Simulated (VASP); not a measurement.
# MnBr2 (C2/m) in VASP: further runs

The runs below take MnBr2 through single point, with PBE+U.

Program: VASP 6.6.1. These are calculated values, not measurements. Logs are shortened: lines on timing, memory, paths and dates and some standing lists are left out, and cuts for length are marked.

### 1 The cell of the first run

The structure is monoclinic, space group C2/m (No. 12). Conventional cell: a = 7.026 Å, b = 4.307 Å, c = 4.954 Å, α = 90.00°, β = 90.04°, γ = 90.00°. Within 3.5 Å of Mn (site symmetry 2/m) lie 6 Br at 2.62 to 2.90 Å. Within 3.5 Å of Br (site symmetry m) lie 3 Mn at 2.62 to 2.90 Å and 3 Br at 3.13 to 3.37 Å.

### 2 Single point, PBE+U, collinear spin, ferrimagnetic start

INCAR

```
SYSTEM = MnBr2
PREC = Accurate
ENCUT = 500
EDIFF = 1E-6
ISMEAR = 0
SIGMA = 0.05
LREAL = .FALSE.
LASPH = .TRUE.
NELM = 200
ALGO = Normal
ISIF = 2
LWAVE = .FALSE.
LCHARG = .TRUE.
ISPIN = 2
MAGMOM = 4 -2 0 0 0 0
LORBIT = 11
LMAXMIX = 4
LDAU = .TRUE.
LDAUTYPE = 2
LDAUL = 2 -1
LDAUU = 8 0
LDAUJ = 0 0
LDAUPRINT = 1
GGA = PE
LELF = .TRUE.
LVHAR = .TRUE.
NBANDS = 40
GGA_COMPAT = .FALSE.
```

KPOINTS

```
Automatic mesh
0
G
  5 5 2
  0 0 0
```

POSCAR

```
MnBr2
1.0
    3.5131596500     -2.1536367500      0.0000000000
    3.5131596500      2.1536367500      0.0000000000
   -0.0069175000      0.0000000000      9.9085836400
Mn Br
2 4
Direct
    0.0000000000      0.0000000000      0.0000000000
    0.0000000000      0.0000000000      0.5000000000
    0.6879000000      0.6879000000      0.1444500000
    0.6879000000      0.6879000000      0.6444500000
    0.3121000000      0.3121000000      0.3555500000
    0.3121000000      0.3121000000      0.8555500000
```

Potentials or basis: VASP PAW PBE potentials, release 64 (Mn_pv, Br).

On the command line:

```bash
> cat potpaw_PBE.64/Mn_pv/POTCAR potpaw_PBE.64/Br/POTCAR > POTCAR
> mpirun -np 1 vasp_std > vasp.out
```

OUTCAR:

```text
SYSTEM = MnBr2
   PREC = Accurate
   ENCUT = 500
   EDIFF = 1E-6
   ISMEAR = 0
   LREAL = .FALSE.
   LASPH = .TRUE.
   NELM = 200
   ISIF = 2
   ISPIN = 2
   LORBIT = 11
   GGA = PE

 ion  position               nearest neighbor table
   1  0.000  0.000  0.000-   3 2.62   6 2.62   3 2.90   3 2.90   6 2.90   6 2.90
   2  0.000  0.000  0.500-   4 2.62   5 2.62   4 2.90   4 2.90   5 2.90   5 2.90
   3  0.688  0.688  0.144-   1 2.62   1 2.90   1 2.90
   4  0.688  0.688  0.644-   2 2.62   2 2.90   2 2.90
   5  0.312  0.312  0.356-   2 2.62   2 2.90   2 2.90
   6  0.312  0.312  0.856-   1 2.62   1 2.90   1 2.90

  LATTYP: Found a base centered monoclinic cell.
 ALAT       =     7.0263193000
 B/A-ratio  =     0.6130198922
 C/A-ratio  =     1.4102100448
 COS(beta)  =    -0.0006981319

  Lattice vectors:

 A1 = (   3.5131596500,  -2.1536367500,   0.0000000000)
 A2 = (   3.5131596500,   2.1536367500,   0.0000000000)
 A3 = (  -0.0069175000,   0.0000000000,   9.9085836400)

Analysis of symmetry for initial positions (statically):
=====================================================================
 Subroutine PRICEL returns following result:

  LATTYP: Found a base centered monoclinic cell.
 ALAT       =     7.0263193000
 B/A-ratio  =     0.6130198922
 C/A-ratio  =     0.7051050224
 COS(beta)  =    -0.0006981319

  Lattice vectors:

 A1 = (   3.5131596500,  -2.1536367500,   0.0000000000)
 A2 = (   3.5131596500,   2.1536367500,   0.0000000000)
 A3 = (  -0.0034587500,   0.0000000000,   4.9542918200)

   2 primitive cells build up your supercell.

 Routine SETGRP: Setting up the symmetry group for a
 base centered monoclinic supercell.

 Subroutine GETGRP returns: Found  4 space group operations
 (whereof  4 operations were pure point group operations)
 out of a pool of  4 trial point group operations.

The static configuration has the point symmetry C_2h.

Analysis of symmetry for dynamics (positions and initial velocities):
=====================================================================
 Subroutine PRICEL returns following result:

  LATTYP: Found a base centered monoclinic cell.
 ALAT       =     7.0263193000
 B/A-ratio  =     0.6130198922
 C/A-ratio  =     0.7051050224
[... 240 lines left out ...]
  o =  0.9631  v =  0.0000  0.0000  0.0000  0.0000  0.0000  0.6717  0.7408  0.0000  0.0000  0.0000      0.0000  0.0000  0.0000  0.0000  0.0000  0.0000  0.0000  0.0000  0.0000  0.0000
  o =  0.9693  v =  0.0000  0.0000  0.0000  0.0000  0.0000  0.0000  0.0000 -0.0729  0.7925 -0.6055      0.0000  0.0000  0.0000  0.0000  0.0000  0.0000  0.0000  0.0000  0.0000  0.0000

 number of electron      53.9999978 magnetization       0.0000246

 Free energy of the ion-electron system (eV)
  ---------------------------------------------------
  ext. energy  EPLUGINS =         0.00000000
  ---------------------------------------------------
  free energy    TOTEN  =       -24.53116344 eV

  energy without entropy =      -24.53116344  energy(sigma->0) =      -24.53116344

 E-fermi :   2.7054     XC(G=0):  -9.2264

 val. band max:        2.3538618916   @ k =   0.0000   0.0000   0.0000
 cond. band min:       5.0794583337   @ k =   0.0000   0.0000   0.0000
 fundamental gap:      2.7255964421
 Fermi energy:         2.7053886993

 spin component 1

 k-point     1 :       0.0000    0.0000    0.0000
  band No.  band energies     occupation
      1     -47.8384      1.00000
      2     -47.8033      1.00000
      3     -47.7454      1.00000
      4     -42.7789      1.00000
      5     -42.7438      1.00000
      6     -42.6940      1.00000
[... 745 lines left out ...]
     38      10.4587      0.00000
     39      10.8514      0.00000
 Fermi energy:         2.7053886993

 spin component 2

 k-point     1 :       0.0000    0.0000    0.0000
  band No.  band energies     occupation
      1     -47.8383      1.00000
      2     -47.8032      1.00000
      3     -47.7454      1.00000
      4     -42.7790      1.00000
      5     -42.7439      1.00000
      6     -42.6941      1.00000
[... 745 lines left out ...]
     38      10.4588      0.00000
     39      10.8514      0.00000
 [bands above 39 left out]

------------------------ aborting loop because EDIFF is reached ----------------------------------------

  FORCE on cell =-STRESS in cart. coord.  units (eV):
  Direction    XX          YY          ZZ          XY          YZ          ZX
  --------------------------------------------------------------------------------------
  -------------------------------------------------------------------------------------
  Total        1.1419376      1.9067610      7.5388822      0.0000000      0.0000000     -1.2774405
  in kB       12.2022819     20.3748740     80.5574344      0.0000000      0.0000000    -13.6502102
  external PRESSURE =      37.7115301 kB  Pullay stress =       0.0000000 kB

 VOLUME and BASIS-vectors are now :
 -----------------------------------------------------------------------------
  energy-cutoff  :      500.00
  volume of cell :      149.94
      direct lattice vectors                 reciprocal lattice vectors
     3.513159650 -2.153636750  0.000000000     0.142322026 -0.232165429  0.000099360
     3.513159650  2.153636750  0.000000000     0.142322026  0.232165429  0.000099360
    -0.006917500  0.000000000  9.908583640     0.000000000  0.000000000  0.100922598

 POSITION                                       TOTAL-FORCE (eV/Angst)
 -----------------------------------------------------------------------------------
      0.00000      0.00000      0.00000         0.000000      0.000000      0.000000
     -0.00346      0.00000      4.95429         0.000000      0.000000      0.000000
      4.83241      0.00000      1.43129        -0.607508      0.000000     -1.047443
      4.82895      0.00000      6.38559        -0.607506      0.000000     -1.047321
      2.19045      0.00000      3.52300         0.607506      0.000000      1.047321
      2.18700      0.00000      8.47729         0.607508      0.000000      1.047443
 -----------------------------------------------------------------------------------
    total drift:                               -0.000000      0.000000      0.000000

  FREE ENERGIE OF THE ION-ELECTRON SYSTEM (eV)
  ---------------------------------------------------
  free  energy   TOTEN  =       -24.5311634378 eV

  energy  without entropy=      -24.5311634378  energy(sigma->0) =      -24.53116344

 total charge

# of ion       s       p       d       tot
------------------------------------------
    1        0.202   6.128   4.861  11.191
    2        0.202   6.128   4.861  11.191
    3        1.618   3.268   0.019   4.904
    4        1.618   3.268   0.019   4.904
    5        1.618   3.268   0.019   4.904
    6        1.618   3.268   0.019   4.904
--------------------------------------------------
tot          6.876  25.327   9.796  41.998

 magnetization (x)

# of ion       s       p       d       tot
------------------------------------------
    1        0.042   0.026   4.671   4.739
    2       -0.042  -0.026  -4.671  -4.739
    3        0.003   0.002   0.002   0.008
    4       -0.003  -0.002  -0.002  -0.008
    5       -0.003  -0.002  -0.002  -0.008
    6        0.003   0.002   0.002   0.008
--------------------------------------------------
tot         -0.000  -0.000  -0.000  -0.000
```

stdout:

```text
POSCAR found type information on POSCAR MnBr
 POSCAR found :  2 types and       6 ions
 scaLAPACK will be used
 LDA part: xc-table for (Slater+PW92), standard interpolation
 POSCAR, INCAR and KPOINTS ok, starting setup
 FFT: planning ... GRIDC
 FFT: planning ... GRID_SOFT
 FFT: planning ... GRID
 WAVECAR not read
 entering main loop
```

It took 6.6 min on 1 thread of Intel Xeon 8259CL, shared host; peak memory 0.37 GiB.

Results:

* Free energy: -24.5312 eV
* Pressure: 3.8 GPa
* Largest force: 1.211 eV/Å
* Band gap on the k mesh: 2.73 eV
* Net moment: 0.00 μB per cell
* Site moments: Mn +4.74, -4.74; Br +0.01, -0.01 (each value once) μB
* Valence electrons inside the program's atomic spheres: Mn 11.19; Br 4.90

Forces on the atoms (eV/Å):
```
Mn   0.000  0.000  0.000
Mn   0.000  0.000  0.000
Br  -0.608  0.000 -1.047
Br  -0.608  0.000 -1.047
Br   0.608  0.000  1.047
Br   0.608  0.000  1.047
```

Levels at points of the mesh, in eV from the valence-band top:
Spin up:
| k point | band 24 | band 25 | band 26 | band 27 | band 28 | band 29 | band 30 | band 31 |
| --- | --- | --- | --- | --- | --- | --- | --- | --- |
| (0.00, 0.00, 0.00) | -0.90 | -0.85 | -0.61 | 0.00 | 2.73 | 4.64 | 4.64 | 4.96 |
| (0.00, 0.00, 0.50) | -0.93 | -0.89 | -0.73 | -0.59 | 3.45 | 3.81 | 4.70 | 4.95 |
Spin down:
| k point | band 23 | band 24 | band 25 | band 26 | band 27 | band 28 | band 29 | band 30 | band 31 | band 32 |
| --- | --- | --- | --- | --- | --- | --- | --- | --- | --- | --- |
| (0.00, 0.00, 0.00) | -1.34 | -0.90 | -0.85 | -0.61 | 0.00 | 2.73 | 4.64 | 4.64 | 4.96 | 5.13 |
| (0.00, 0.00, 0.50) | -1.09 | -0.93 | -0.89 | -0.73 | -0.59 | 3.45 | 3.81 | 4.70 | 4.95 | 5.12 |

Eigenvalues of the final occupation matrices:
| site | spin | trace | eigenvalues |
| --- | --- | --- | --- |
| site 1 d | 1 | 4.78 | 0.95 0.95 0.95 0.96 0.97 |
| site 1 d | 2 | 0.10 | 0.00 0.01 0.01 0.03 0.05 |
| site 2 d | 1 | 0.10 | 0.00 0.01 0.01 0.03 0.05 |
| site 2 d | 2 | 4.78 | 0.95 0.95 0.95 0.96 0.97 |

Caveat: the stress differs along the axes, from 1 to 8 GPa; forces of over 1 eV/Å act on the atoms, so gaps and moduli don't describe the material at rest.

### 3 Single point, PBE+U, collinear spin, antiferromagnetic start

INCAR

```
SYSTEM = MnBr2
ALGO = Normal
EDIFF = 1E-6
ENCUT = 500
GGA = PE
GGA_COMPAT = .False.
ISIF = 2
ISMEAR = 0
ISPIN = 2
LASPH = .True.
LCHARG = .False.
LDAU = .True.
LDAUJ = 0 0
LDAUL = 2 -1
LDAUPRINT = 1
LDAUTYPE = 2
LDAUU = 3 0
LMAXMIX = 4
LORBIT = 11
LREAL = .False.
LWAVE = .False.
MAGMOM = 4 -4 0 0 0 0
NBANDS = 40
NELM = 200
PREC = Accurate
SIGMA = 0.05
```

KPOINTS

```
k-points
0
Gamma
  3 5 4
  0 0 0
```

POSCAR

```
MnBr2
1.0
    7.0263193000      0.0000000000      0.0000000000
    0.0000000000      4.3072735000      0.0000000000
   -0.0034587500      0.0000000000      4.9542918200
Mn Br
2 4
Direct
    0.0000000000      0.0000000000      0.0000000000
    0.5000000000      0.5000000000      0.0000000000
    0.6879000000      0.0000000000      0.2889000000
    0.1879000000      0.5000000000      0.2889000000
    0.3121000000      0.0000000000      0.7111000000
    0.8121000000      0.5000000000      0.7111000000
```

Potentials or basis: VASP PAW PBE potentials, release 64 (Mn_pv, Br).

On the command line:

```bash
> cat potpaw_PBE.64/Mn_pv/POTCAR potpaw_PBE.64/Br/POTCAR > POTCAR
> mpirun -np 1 vasp_std > vasp.out
```

Run time: 6.8 min. Hardware: 1 thread of Intel Xeon 8259CL, shared host; peak memory 0.38 GiB.

It converged, with:

```
Free energy                                           : -26.3550 eV
Pressure                                              : 2.3 GPa
Largest force                                         : 1.286 eV/Å
Band gap on the k mesh                                : 2.12 eV
Net moment                                            : 0.00 μB per cell
Site moments                                          : Mn +4.58, -4.58; Br -0.02, +0.02 (each value once) μB
Valence electrons inside the program's atomic spheres : Mn 11.19; Br 4.89
```

Forces on the atoms (eV/Å):
```
Mn   0.000  0.000  0.000
Mn   0.000  0.000  0.000
Br  -0.496  0.000 -1.186
Br  -0.496  0.000 -1.186
Br   0.496  0.000  1.186
Br   0.496  0.000  1.186
```

Stress tensor (GPa, compression positive):
```
-0.76  0.00 -0.70
 0.00  0.97  0.00
-0.70  0.00  6.81
```

Levels at points of the mesh, in eV from the valence-band top:
Spin up:
```
           k point  band 25  band 26  band 27  band 28  band 29  band 30
(0.00, 0.00, 0.00)    -0.82    -0.78    -0.39     2.12     2.57     3.19
(0.00, 0.00, 0.50)    -1.68    -1.15    -0.80     2.84     2.94     3.09
```
Spin down:
| k point | band 25 | band 26 | band 27 | band 28 | band 29 | band 30 |
| --- | --- | --- | --- | --- | --- | --- |
| (0.00, 0.00, 0.00) | -0.82 | -0.78 | -0.39 | 2.12 | 2.57 | 3.19 |
| (0.00, 0.00, 0.50) | -1.68 | -1.15 | -0.80 | 2.84 | 2.94 | 3.09 |

Eigenvalues of the final occupation matrices:
```csv
site,spin,trace,eigenvalues
site 1 d,1,4.71,0.93 0.93 0.93 0.95 0.95
site 1 d,2,0.18,0.01 0.01 0.01 0.06 0.09
site 2 d,1,0.18,0.01 0.01 0.01 0.06 0.09
site 2 d,2,4.71,0.93 0.93 0.93 0.95 0.95
```

Caveat: the stress differs along the axes, from -1 to 7 GPa; forces of over 1 eV/Å act on the atoms, so gaps and moduli don't describe the material at rest. A k mesh can miss the band edges.
